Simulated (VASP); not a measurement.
Computed with TPSS meta-GGA, VASP's PBE PAW potentials (set 64) (plane waves; VASP).

VASP input:

**KPOINTS**
```
Automatic mesh
0
Gamma
14 14 14
0 0 0
```

INCAR:
```
! general
SYSTEM  = Li
PREC    = Accurate
ENCUT   = 520   ! plane-wave cut-off (eV)
LREAL   = .FALSE.   ! projection in real space or not
LASPH   = .TRUE.   ! aspherical one-centre terms

! electronic loop
EDIFF   = 1E-6   ! SCF stop (eV)
NELM    = 100   ! most electronic steps
ALGO    = Normal
LMIXTAU = .TRUE.

! smearing
ISMEAR  = 1   ! Methfessel-Paxton
SIGMA   = 0.1

! functional
METAGGA = TPSS

! ions
IBRION  = 2   ! conjugate gradients
NSW     = 60
ISIF    = 3   ! ions, shape and volume
EDIFFG  = -0.01

! output
LWAVE   = .FALSE.
LCHARG  = .FALSE.
```

POSCAR:
```
Li
1
   -1.6874280598     1.6874280598     1.6874280598
    1.6874280598    -1.6874280598     1.6874280598
    1.6874280598     1.6874280598    -1.6874280598
Li
1
Direct
  0.0000000000   0.0000000000   0.0000000000
```

POTCAR, in this order: Li_sv (PBE.64 set). Program: vasp_std.

The run wrote:

File OUTCAR:
```
 ion  position               nearest neighbor table
   1  0.000  0.000  0.000-
  LATTYP: Found a body centered cubic cell.
 ALAT       =     3.3748561196
 Subroutine PRICEL returns:
 Original cell was already a primitive cell.
 Subroutine GETGRP returns: Found 48 space group operations
The static configuration has the point symmetry O_h .
The dynamic configuration has the point symmetry O_h .
 Subroutine INISYM returns: Found 48 space group operations
 Subroutine IBZKPT returns following result:
 Found    104 irreducible k-points:

 Following reciprocal coordinates:
            Coordinates               Weight
  0.000000  0.000000  0.000000      1.000000
  0.071429  0.000000  0.000000     12.000000
  0.142857  0.000000  0.000000     12.000000
  0.214286  0.000000  0.000000     12.000000
  0.285714  0.000000  0.000000     12.000000
  0.357143  0.000000  0.000000     12.000000
  0.428571  0.000000  0.000000     12.000000
  0.500000  0.000000  0.000000      6.000000
  0.071429  0.071429  0.000000     24.000000
  0.142857  0.071429  0.000000     48.000000
  0.214286  0.071429 -0.000000     48.000000
  0.285714  0.071429  0.000000     48.000000
  0.357143  0.071429  0.000000     48.000000
  0.428571  0.071429  0.000000     48.000000
  0.142857  0.142857  0.000000     24.000000
  0.214286  0.142857  0.000000     48.000000
  0.285714  0.142857  0.000000     48.000000
  0.357143  0.142857  0.000000     48.000000
  0.428571  0.142857  0.000000     24.000000
  0.214286  0.214286  0.000000     24.000000
  0.285714  0.214286  0.000000     48.000000
  0.357143  0.214286  0.000000     48.000000
  0.285714  0.285714  0.000000     24.000000
  0.357143  0.285714  0.000000     24.000000
  0.071429  0.071429  0.071429      8.000000
...
```

**OSZICAR**
```
       N       E                     dE             d eps       ncg     rms          rms(c)
DAV:   1     0.429119556279E+02    0.42912E+02   -0.12596E+06  1040   0.485E+06
DAV:   2     0.392978132658E+02   -0.36141E+01   -0.35085E+01  1040   0.283E+04
DAV:   3     0.130765245230E+01   -0.37990E+02   -0.37633E+02  2080   0.102E+03
DAV:   4    -0.161650547321E+01   -0.29242E+01   -0.28288E+01  2080   0.596E+02
DAV:   5    -0.233196295593E+01   -0.71546E+00   -0.69937E+00  1870   0.171E+03    0.174E+00
DAV:   6    -0.259353515375E+01   -0.26157E+00   -0.10845E+01  1505   0.334E+01    0.526E-01
DAV:   7    -0.263921152200E+01   -0.45676E-01   -0.35813E-01  1255   0.737E+00    0.434E-01
DAV:   8    -0.262421462521E+01    0.14997E-01   -0.46868E-02  1170   0.328E+00    0.927E-02
DAV:   9    -0.266678672061E+01   -0.42572E-01   -0.21493E-01  1050   0.443E+00    0.418E-01
DAV:  10    -0.265909966562E+01    0.76871E-02   -0.15691E-02  1145   0.184E+00    0.351E-01
DAV:  11    -0.265203952926E+01    0.70601E-02   -0.45365E-02  1080   0.202E+00    0.173E-01
DAV:  12    -0.265442787637E+01   -0.23883E-02   -0.25259E-03  1195   0.797E-01    0.135E-01
DAV:  13    -0.265569224815E+01   -0.12644E-02   -0.16996E-04  1190   0.165E-01    0.135E-01
DAV:  14    -0.265471025576E+01    0.98199E-03   -0.43631E-04  1085   0.225E-01    0.121E-01
DAV:  15    -0.265566516874E+01   -0.95491E-03   -0.10760E-04  1040   0.178E-01    0.999E-02
DAV:  16    -0.265635363311E+01   -0.68846E-03   -0.16796E-04  1160   0.156E-01    0.104E-01
DAV:  17    -0.265622062741E+01    0.13301E-03   -0.86406E-06  1085   0.338E-02    0.966E-02
DAV:  18    -0.265657850761E+01   -0.35788E-03   -0.28218E-05  1175   0.101E-01    0.873E-02
DAV:  19    -0.265741581072E+01   -0.83730E-03   -0.22069E-04  1320   0.222E-01    0.808E-02
DAV:  20    -0.265804475461E+01   -0.62894E-03   -0.17147E-04  1515   0.215E-01    0.692E-02
DAV:  21    -0.265805326173E+01   -0.85071E-05   -0.97101E-06  1040   0.543E-02    0.619E-02
DAV:  22    -0.265804178175E+01    0.11480E-04   -0.17864E-06  1080   0.186E-02    0.596E-02
DAV:  23    -0.266015282554E+01   -0.21110E-02   -0.31148E-03  1320   0.740E-01    0.724E-02
DAV:  24    -0.266088290004E+01   -0.73007E-03   -0.14845E-03  1540   0.598E-01    0.543E-02
DAV:  25    -0.266096894295E+01   -0.86043E-04   -0.14534E-04  1165   0.229E-01    0.330E-02
DAV:  26    -0.266111571798E+01   -0.14678E-03   -0.33637E-04  1435   0.299E-01    0.230E-02
DAV:  27    -0.266114548090E+01   -0.29763E-04   -0.20182E-04  1420   0.243E-01    0.113E-02
DAV:  28    -0.266114144412E+01    0.40368E-05   -0.22769E-05  1045   0.929E-02    0.224E-03
DAV:  29    -0.266113825081E+01    0.31933E-05   -0.47250E-06  1265   0.419E-02    0.179E-03
DAV:  30    -0.266114114662E+01   -0.28958E-05   -0.35440E-06  1065   0.219E-02    0.265E-03
DAV:  31    -0.266114322153E+01   -0.20749E-05   -0.97594E-06  1205   0.485E-02    0.155E-03
DAV:  32    -0.266114324490E+01   -0.23377E-07   -0.19757E-06  1465   0.247E-02
   1 F= -.26611432E+01 E0= -.26608467E+01  d E =-.266114E+01
       N       E                     dE             d eps       ncg     rms          rms(c)
DAV:   1    -0.266138676969E+01   -0.24355E-03   -0.16075E-03  1210   0.565E-01    0.806E-02
DAV:   2    -0.266128567772E+01    0.10109E-03   -0.53398E-04  1250   0.258E-01    0.627E-02
DAV:   3    -0.266018153807E+01    0.11041E-02   -0.11857E-03  1065   0.562E-01    0.323E-02
DAV:   4    -0.266117625119E+01   -0.99471E-03   -0.56429E-04  1040   0.391E-01    0.572E-03
DAV:   5    -0.266128790028E+01   -0.11165E-03   -0.15787E-03  1085   0.456E-01    0.223E-02
DAV:   6    -0.266128268747E+01    0.52128E-05   -0.47830E-04  1065   0.240E-01    0.640E-03
DAV:   7    -0.266129286174E+01   -0.10174E-04   -0.13252E-05  1315   0.440E-02    0.476E-03
DAV:   8    -0.266129753094E+01   -0.46692E-05   -0.53133E-06  1080   0.314E-02    0.511E-03
DAV:   9    -0.266129669792E+01    0.83302E-06   -0.16564E-05  1355   0.659E-02    0.306E-03
DAV:  10    -0.266129675286E+01   -0.54946E-07   -0.22114E-06  1060   0.159E-02
   2 F= -.26612968E+01 E0= -.26609998E+01  d E =-.153508E-03
       N       E                     dE             d eps       ncg     rms          rms(c)
DAV:   1    -0.266225191070E+01   -0.95521E-03   -0.12977E-02  1215   0.159E+00    0.230E-01
DAV:   2    -0.266140120334E+01    0.85071E-03   -0.47376E-03  1260   0.749E-01    0.181E-01
DAV:   3    -0.265526829858E+01    0.61329E-02   -0.12476E-02  1040   0.203E+00    0.118E-01
DAV:   4    -0.266050982928E+01   -0.52415E-02   -0.75736E-03  1040   0.157E+00    0.189E-02
DAV:   5    -0.266133936350E+01   -0.82953E-03   -0.11660E-02  1085   0.128E+00    0.600E-02
DAV:   6    -0.266143086544E+01   -0.91502E-04   -0.40695E-03  1065   0.710E-01    0.164E-02
DAV:   7    -0.266151819838E+01   -0.87333E-04   -0.14090E-04  1270   0.141E-01    0.116E-02
DAV:   8    -0.266153326860E+01   -0.15070E-04   -0.23530E-06  1105   0.228E-02    0.108E-02
DAV:   9    -0.266154988271E+01   -0.16614E-04   -0.66698E-05  1185   0.121E-01    0.892E-03
DAV:  10    -0.266155156044E+01   -0.16777E-05   -0.41983E-06  1045   0.324E-02    0.507E-03
DAV:  11    -0.266155042626E+01    0.11342E-05   -0.38712E-07  1090   0.659E-03    0.421E-03
DAV:  12    -0.266155050390E+01   -0.77638E-07   -0.47707E-07  1040   0.880E-03
   3 F= -.26615505E+01 E0= -.26612526E+01  d E =-.407259E-03
```

OUTCAR:
```
------------------------ aborting loop because EDIFF is reached ----------------------------------------
  FORCE on cell =-STRESS in cart. coord.  units (eV):
  Direction    XX          YY          ZZ          XY          YZ          ZX
  --------------------------------------------------------------------------------------
  Total        0.0049139      0.0049139      0.0049139     -0.0000000      0.0000000     -0.0000000
  in kB        0.4018254      0.4018254      0.4018254     -0.0000000      0.0000000     -0.0000000
  external PRESSURE =       0.4018254 kB  Pullay stress =       0.0000000 kB
  volume of cell :       19.59
      direct lattice vectors                 reciprocal lattice vectors
    -1.698294193  1.698294193  1.698294193     0.000000000  0.294413066  0.294413066
     1.698294193 -1.698294193  1.698294193     0.294413066  0.000000000  0.294413066
     1.698294193  1.698294193 -1.698294193     0.294413066  0.294413066  0.000000000
 POSITION                                       TOTAL-FORCE (eV/Angst)
 -----------------------------------------------------------------------------------
      0.00000      0.00000      0.00000        -0.000000     -0.000000      0.000000
 -----------------------------------------------------------------------------------
    total drift:                               -0.000000     -0.000000     -0.000000
  FREE ENERGIE OF THE ION-ELECTRON SYSTEM (eV)
  ---------------------------------------------------
  free  energy   TOTEN  =        -2.6615505039 eV

  energy  without entropy=       -2.6606567591  energy(sigma->0) =       -2.66125259

 reached required accuracy - stopping structural energy minimisation
```
(Selected blocks of OUTCAR.)

**CONTCAR**
```
Li
   1.00000000000000
    -1.6982941928155646    1.6982941928155646    1.6982941928155646
     1.6982941928155646   -1.6982941928155646    1.6982941928155646
     1.6982941928155646    1.6982941928155646   -1.6982941928155646
  Li
     1
Direct
     0.0000000000000000    0.0000000000000000    0.0000000000000000
```

The compound is Li in the bcc structure. This run relaxes it. Symmetry was kept, so distortions that lower it aren't found. The start is the result of an earlier pass, yet the volume still grew from 19.22 to 19.59 Å³ here, and a pressure of 0.4 kB is left. The plane-wave basis is set anew for the starting cell of each pass, and the loose stop (EDIFFG) ends a pass early. So the last cell isn't yet the converged TPSS lattice constant, though the run reports the required accuracy as reached.
